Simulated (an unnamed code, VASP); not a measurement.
# Cross-check of TiTe2 between VASP and the unnamed code, part 2 of 2

One calculation is typed for both programs; each brings its own data sets. How far apart do they land? The cell is taken from a series of runs on this material, whose earlier steps may have relaxed, scaled, displaced or heated it; both programs get it as it stands.

VASP 6.6.1 and the unnamed code.

So far: The starting structure; VASP: zone-centre phonons, PBE.

**3. The unnamed code: zone-centre phonons, PBE**

Level of this step: the unnamed code beside VASP: Kohn-Sham DFT, plane waves, PBE (unnamed code).

The unnamed code runs on its default PAW (the set named soft_2) files.

The same cell, functional, mesh and smearing now go to the unnamed code, which takes its cutoff from its data sets.

Contents of input.yaml:

```yaml
crystal:
  lattice:
    - [3.7476444032, 0.0, 0.0]
    - [-1.8738222016, 3.2455552575, 0.0]
    - [0.0, 0.0, 31.0]
  atoms:
    - { symbol: Ti, position: [0.3333333333, 0.6666666667, 0.3225806452] }
    - { symbol: Te, position: [0.6666666667, 0.3333333333, 0.3801991612] }
    - { symbol: Te, position: [0.6666666667, 0.3333333333, 0.2649621291] }
  periodic: [true, true, false]
kpoints:
  mp_grid: { grid: [12, 12, 1] }
hamiltonian:
  xc: pbe
scf:
  occupations: { method: gaussian, width: 0.01 }
output:
  eigenvalues: true
phonons:
  method: dfpt
  qmesh: [3, 3, 1]
  temperatures: { t_max: 1000, t_step: 50 }
  qpath:
    path:
      - [0.0, 0.0, 0.0]
      - [0.5, 0.0, 0.0]
      - [0.33333333, 0.33333333, 0.0]
      - [0.0, 0.0, 0.0]
    npoints: 10
```

Started as:

```console
dft run input.yaml --threads 8 --pin off --max-ram 14336MiB --backend cpu --events-out ev --progress --plain --runs-dir out
```

Numbers of over 12 decimals in the logs are rounded to 6 here.

The program printed:

```text
Warning: crystal.symmetry: narrowed to the stabiliser of the run's FFT grids — unitary ops 12 → 6. A phonons.method: dfpt run fills in the rows of the dynamical matrix that it does not solve by its symmetry operations, which is exact only for operations that map its FFT grids onto themselves: filled in by any other, the frequencies could depend on the order in which like atoms are typed, or, by more than the grids' own error, on where the crystal sits among the grids' points. Excluded: 6 operations. The run can therefore solve more perturbations, solve them on more k-points, or both, and cost more. [rest of the remark cut]
Engine: dft, x86_64-unknown-linux-gnu
Pseudopotentials: kind: paw
Pseudopotential: Ti, paw, valence charge 12, recommended cutoff 420 eV (normal), Ti.paw
Pseudopotential: Te, paw, valence charge 16, recommended cutoff 420 eV (normal), Te.paw
Functional definition: PBE
  parameter kappa = 0.804
  parameter beta = 0.066725
  exchange = pbe_x(kappa = kappa, mu = beta*pi^2/3)
  correlation = pbe_c(beta = beta)
Crystal: 3 atoms, lattice volume = 377.059 Å³
Basis set: ecut = 420 eV, 7399 PW (Γ), exchange–correlation on 54×54×432 points (8 copies of the dense FFT grid, shifted against one another)
Bands: 27, of which v1, the nominal top of the filled ones, is band 22 counted from 1 (21 counted from 0)
Symmetry: 12 space group operations
k-points: 19 of 144 (irreducible under 6 space group operations, time reversal used)
Non-local potential: Ti, projectors of the file, l = 0: 3, l = 1: 2, l = 2: 3, l = 3: 1
Non-local potential: Te, projectors of the file, l = 0: 2, l = 1: 2, l = 2: 2, l = 3: 2
PAW form: soft (Blöchl's): semilocal exchange-correlation on the pseudo side does not see the compensation charge
PAW one-centre angular grid: Ti, 590 points (default); XC on 64 Gauss nodes
PAW one-centre angular grid: Te, 590 points (default); XC on 64 Gauss nodes
Initial density: superposition of atomic densities (neutral atoms: chi_scale 0, normalization atom), corrected by the library's trained network
Initial wavefunctions: pseudopotential atomic-orbital guess
Functional: x = pbe(κ = 0.804, μ = 0.219515), c = pbe(β = 0.066725)
SCF iter   1: F=—  HF=-16461.360566 eV  |F-HF|=—  |Δ(HF+E_count)|=         —  Δρ=3.44e-3  dr2=1.04e-1  ethr=1.77e-3  ⟨swp⟩=14.7  Hψ=3445  notcnv=0
preconditioner: auto → Resta (q_TF=auto, 1.907 Å⁻¹)  ε∞=2.6  [insulator: Δε(μ)=0.215 eV  Ē_g=6.085 eV  σ=0.010 eV  W_gap=1.00  n_scr=18 (ndim 8)  ℏωp=7.6 eV  f_vac=0.753  D(μ)=0.00/eV (n_scr^D=0)  ε∞_Penn≈2.6  vacuum switching on, ρ_ref=2.7e-3 e/Å³]
SCF iter   2: F=—  HF=-16461.378451 eV  |F-HF|=—  |Δ(HF+E_count)|=   1.79e-2  Δρ=6.31e-3  dr2=3.19e-1  ethr=2.37e-4  ⟨swp⟩=4.5  Hψ=1192  notcnv=0  defer=19  recentre
SCF iter   3: F=—  HF=-16461.353459 eV  |F-HF|=—  |Δ(HF+E_count)|=   2.50e-2  Δρ=2.33e-3  dr2=4.32e-2  ethr=2.37e-4  ⟨swp⟩=3.3  Hψ=770  notcnv=0  defer=19
SCF iter   4: F=—  HF=-16461.351205 eV  |F-HF|=—  |Δ(HF+E_count)|=   2.25e-3  Δρ=1.39e-3  dr2=5.24e-3  ethr=9.82e-5  ⟨swp⟩=2.8  Hψ=731  notcnv=0  defer=19
SCF iter   5: F=—  HF=-16461.352652 eV  |F-HF|=—  |Δ(HF+E_count)|=   1.45e-3  Δρ=2.19e-4  dr2=1.88e-4  ethr=1.19e-5  ⟨swp⟩=3.6  Hψ=1107  notcnv=0  defer=19
SCF iter   6: F=—  HF=-16461.352699 eV  |F-HF|=—  |Δ(HF+E_count)|=   4.77e-5  Δρ=1.18e-4  dr2=4.89e-5  ethr=4.27e-7  ⟨swp⟩=3.0  Hψ=946  notcnv=0  defer=19
SCF iter   7: F=—  HF=-16461.352704 eV  |F-HF|=—  |Δ(HF+E_count)|=   4.94e-6  Δρ=3.07e-5  dr2=2.79e-6  ethr=1.11e-7  ⟨swp⟩=3.2  Hψ=1070  notcnv=0  defer=19
SCF iter   8: F=—  HF=-16461.352754 eV  |F-HF|=—  |Δ(HF+E_count)|=   4.99e-5  Δρ=7.33e-6  dr2=3.56e-7  ethr=6.34e-9  ⟨swp⟩=2.9  Hψ=1060  notcnv=0  defer=19
SCF iter   9: F=—  HF=-16461.352754 eV  |F-HF|=—  |Δ(HF+E_count)|=   5.55e-8  Δρ=1.43e-6  dr2=1.64e-8  ethr=8.10e-10  ⟨swp⟩=3.2  Hψ=788  notcnv=0  defer=19
SCF iter  10: F=—  HF=-16461.352754 eV  |F-HF|=—  |Δ(HF+E_count)|=   1.64e-9  Δρ=3.23e-7  dr2=4.67e-10  ethr=3.72e-11  ⟨swp⟩=3.4  Hψ=1055  notcnv=0  defer=19
SCF iter  11: F=—  HF=-16461.352754 eV  |F-HF|=—  |Δ(HF+E_count)|=   1.78e-9  Δρ=6.27e-8  dr2=5.21e-11  ethr=1.06e-12  ⟨swp⟩=3.0  Hψ=1027  notcnv=0  defer=19
SCF iter  12: F=—  HF=-16461.352754 eV  |F-HF|=—  |Δ(HF+E_count)|=  4.80e-10  Δρ=9.89e-8  dr2=7.83e-11  ethr=1.00e-12  ⟨swp⟩=17.3  Hψ=3398  notcnv=0
SCF iter  13: F=-16461.352754 eV  HF=-16461.352754 eV  |F-HF|=5.09e-11  |Δ(HF+E_count)|=  2.91e-11  Δρ=2.29e-8  dr2=4.27e-12  ethr=1.00e-12  ⟨swp⟩=5.6  Hψ=2256  notcnv=0
SCF 1 converged in 13 iterations: F = -16461.352754 eV  dr2 = 4.27e-12
  greatest PAW one-centre occupation: 0.999 electrons in one spin orbital (limit 2), on the Ti atom at site 0 (counted from 0), in its partial waves of l = 0
NSCF: frozen V_eff on 19 k-points
NSCF: frozen V_eff on 43 k-points
DFPT response loops at q = (0, 0, 0) (fractional): preconditioner auto → none (the input reference at scf.mixing.eps_inf says where Resta's filter doesn't serve); β = 0.50; Broyden in place of MSR1
NSCF: frozen V_eff on 156 k-points
DFPT response loops at q = (0, 0.333333, 0) (fractional): mixed as the last ones told, above
NSCF: frozen V_eff on 156 k-points
DFPT response loops at q = (0.333333, 0.333333, 0) (fractional): mixed as the last ones told, above
SCF converged after 13 iterations
Free energy (F): -16461.352754 eV
Harris-Foulkes:  -16461.352754 eV  (|F-HF|=5.09e-11)
Internal energy: -16461.352754 eV  (E = F + TS)
E sigma→0 (E₀):  -16461.352754 eV
Fermi energy:    -5.221561 eV
--- Per-component energies (eV) ---
  E_band       = -1331.233921
  E_kinetic    = 632.445546
  E_local      = -88367.590474  (includes V_loc(G=0)·N_el)
  E_nonlocal   = -611.707500
  E_hartree    = 44138.392551
  E_xc         = -345.844953
  E_vxc        = -329.893997  (∫ρ·V_xc dr)
  E_paw        = -10372.627750  (= ΣΔE_a)
  E_vpaw       = -931.272588  (= ΣTr[D̂ρ^β])
  E_aug_tail   = -0.000241  (compensation charges beyond the density's cutoff)
  E_ewald      = 38465.580066
  E_smearing   = -0.000000  (= −TS)
  E_closure    = -0.000000  (closes the sum)
  Σ components = -16461.352754   (vs F -16461.352754, Δ=0.00e0)
--- Band table (eV; the first three rows and the last of 19) ---
  k-point 0: bands = [... 18 lower, -6.0424, -6.0424, -5.3122, -5.3122, -4.4289, -2.5103, -2.5103, -2.3724, ... 1 higher]
  k-point 1: bands = [... 18 lower, -6.2933, -6.0120, -5.4239, -5.4124, -4.4606, -2.7884, -2.7093, -2.5164, ... 1 higher]
  k-point 2: bands = [... 18 lower, -6.5212, -5.9301, -5.7239, -5.6966, -4.5964, -3.1633, -3.0952, -2.8507, ... 1 higher]
  k-point 18: bands = [... 18 lower, -8.4447, -7.6618, -7.6452, -5.9875, -4.4787, -3.7787, -3.0216, -2.9918, ... 1 higher]
--- Phonons (Γ-DFPT): 6 representative perturbations + reference (Σ response iterations 23) ---
  ASR residual: 7.901e-5 → 0.000e0 eV/Å²; symmetrization residual: 5.864e-5 eV/Å²
  The last average, over the group as it would stand without the narrowing to the FFT grids, took up to 4.805e-6 eV/Å² of the zone centre's force constants
  ASR residual per site (eV/Å²): 7.90e-5 4.84e-5 5.10e-5
  Γ frequencies (cm⁻¹): 0.00 0.00 0.00 57.10 57.10 147.26 187.22 187.22 255.78
--- Phonons (arbitrary-q DFPT): 3 irreducible q on the 3×3×1 mesh ---
  q = [0.0000, 0.0000, 0.0000] (star 1, of the zone-centre solve; hermiticity 1.21e-5, symmetrization 6.93e-12, taken by the last average 4.95e-7): 0.00 0.00 0.00 57.10 57.10 147.26 187.22 187.22 255.78
  q = [0.0000, 0.3333, 0.0000] (star 6, 9 solved perturbations on 78 of 144 k-point pairs; hermiticity 4.73e-6, symmetrization 1.13e-9, taken by the last average 5.10e-7): 39.00 62.53 69.51 100.98 101.68 128.08 187.77 200.33 258.37
  q = [0.3333, 0.3333, 0.0000] (star 2, 6 solved perturbations in 327 linear systems a pass and spin channel, the states on 78 of 144 k-point pairs; hermiticity 4.52e-6, symmetrization 1.37e-7, taken by the last average 5.16e-7): 54.78 96.60 99.45 101.97 106.81 118.63 141.51 218.14 255.03
  sum rule: each row above includes the acoustic sum rule's correction from the zone centre's row sums; it moved no ω² by more than (0.67 cm⁻¹)²
  mesh force constants: q→R imaginary residual 1.43e-16; ASR residual 7.901e-5 → 0.000e0 eV/Å²; symmetrization residual 6.217e-15 eV/Å²
  interpolated dispersion: 31 rows × 9 modes
  density of states and harmonic sums: on the 21×21×1 q-mesh, interpolated from the force constants of a 3×3×1 supercell (no non-analytic term)
  largest difference from the sums on the solved wave vectors: F 1.07e-1 eV, S 1.34e-4 and C_V 2.70e-5 eV/K
  zero-point energy: 0.070325 eV/cell   skipped modes (ω ≤ 0): 4, of them read as no rigid motion or as one in doubt: 1 (1.361e-2 modes/cell left out, lowest -2.11 cm⁻¹)   left out of the sums: 2.27e-3 of the cell's modes: C_V's classical limit lies that fraction below 3 k_B per atom; for a crystal, a wire or a layer, F and S can be off by more, and a phonons.interpolated_qmesh denser along its periods is the remedy for the sampling
```

Wall time 3.4 min (8 threads of AMD EPYC 7R43 (Zen 3), shared host); peak memory 2.7 GiB.

Reading the cycles: dr2 is the Hartree energy of the density residual (eV), the measure of convergence; HF is the Harris–Foulkes estimate of the energy, which meets the free energy F at convergence.

**4. Side by side**

Known differences besides the potentials themselves: the unnamed code cuts the interaction across the vacuum, VASP repeats the sheet without a dipole correction; VASP's run holds the zone centre alone; the data sets hold 44 valence electrons in the unnamed code (on its default PAW (the set named soft_2) files) and 24 in VASP; the cutoff is 420 eV in the unnamed code and 500 eV in VASP. Total energies have different zeros and are not compared.

The two programs side by side:

| quantity | unnamed code | VASP | difference |
| --- | --- | --- | --- |
| optical mode 1 to 2 (cm⁻¹) | 57.1 | 56.9 | +0.27 % |
| optical mode 3 (cm⁻¹) | 147.3 | 147.5 | -0.16 % |
| optical mode 4 to 5 (cm⁻¹) | 187.2 | 187.6 | -0.22 % |
| optical mode 6 (cm⁻¹) | 255.8 | 255.7 | +0.04 % |

Modes are paired by rising frequency, not by their patterns, so a pair may set unlike modes beside each other; they are those without the splitting of longitudinal modes. Where the cell holds vacuum, a pressure given here is an average over it and none of the material.

**5. Outcome**

| Item | Value |
| --- | --- |
| r.m.s. difference of the optical zone-centre modes, each program's sorted by frequency (zone-centre phonons, PBE) | 0.27 cm⁻¹ |

**Reading.** The r.m.s. difference of the optical zone-centre modes, each program's sorted by frequency is 0.27 cm⁻¹ (zone-centre phonons, PBE). The data sets hold unlike numbers of valence electrons (44 in the unnamed code and 24 in VASP), so part of the differences may come from the potentials. How closely two codes agree says nothing of how well the functional describes the real material.

[Lines on the potential files, build, host, timing and source positions are cut from VASP's logs without a mark.]

[Logs are printed without paths, hosts, clocks, repeated set-up lines and the standing remarks that a program may print on its own settings, such as how far it seeks lower states.]

[Hosts, paths, dates, database ids (printed as entryN), source tags and the programs' standing remarks are cut or masked in the printed files.]

[VASP runs that did not converge can be left out without a line of their own.]
